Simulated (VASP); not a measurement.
NiP (relaxed from the zinc blende structure, space group F-43m): computed properties

All values below come from r2SCAN meta-GGA, VASP's PBE PAW potentials (set 64) (plane waves; VASP).

```
Quantity                                                               Value
----------------------------------  ----------------------------------------
space group                                                      F-43m (216)
cell                                a = b = c = 4.9915 Å, α = β = γ = 90.00°
volume per atom                                                15.55 Å³/atom
band gap (over mesh and band path)  none (metal, semimetal or under 0.01 eV)
density                                                           4.79 g/cm³
```

```xyz
2
Lattice="0.0000 2.4958 2.4958 2.4958 0.0000 2.4958 2.4958 2.4958 0.0000" Properties=species:S:1:pos:R:3 pbc="T T T"
Ni     0.0000     0.0000     0.0000
P      1.2479     1.2479     1.2479
```

The structure was generated: NiP was put into the zinc blende type (F-43m), which need not be its known phase. It was relaxed first, which changed the volume by -18 %. Symmetry was kept, so distortions that lower it aren't found.
